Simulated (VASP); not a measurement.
MgSe (rock salt) is relaxed at rising pressure, each step from the one before. Symmetry mostly holds the structure type, and other phases were not tried. The mesh follows the cell, and a change of mesh leaves a small step in the series.

```cif
data_Mg4Se4
_chemical_formula_sum 'Mg4 Se4'
_space_group_name_H-M_alt 'Fm-3m'
_space_group_IT_number 225
_space_group_name_Hall '-F 4 2 3'
_cell_length_a 5.50367
_cell_length_b 5.50367
_cell_length_c 5.50367
_cell_angle_alpha 90.000
_cell_angle_beta 90.000
_cell_angle_gamma 90.000
loop_
_atom_site_label
_atom_site_type_symbol
_atom_site_symmetry_multiplicity
_atom_site_Wyckoff_symbol
_atom_site_fract_x
_atom_site_fract_y
_atom_site_fract_z
_atom_site_occupancy
Mg1 Mg 4 a 0.00000 0.00000 0.00000 1
Se1 Se 4 b 0.50000 0.50000 0.50000 1
```
(The calculation used a cell of 2 atoms; values per cell refer to that cell.)

Method: PBE GGA, VASP's PBE PAW potentials (set 64) (plane waves; VASP). Run with 500 eV cut-off, 8×8×8 Γ-centred mesh, Gaussian smearing of 0.050 eV, potentials Mg Se.

```
P (GPa)  V (Å³/atom)  H − H(0) (eV/atom)  space group  k-mesh
-------  -----------  ------------------  -----------  ------
0              20.84               0.000        Fm-3m   8×8×8
5              19.42               0.627        Fm-3m   9×9×9
10             18.38               1.216        Fm-3m   9×9×9
20             16.90               2.314        Fm-3m   9×9×9
30             15.81               3.332        Fm-3m   9×9×9
45             14.64               4.754        Fm-3m   9×9×9
```

Pressures at which the relaxation failed are left out.

The compound is MgSe in the rock salt structure.
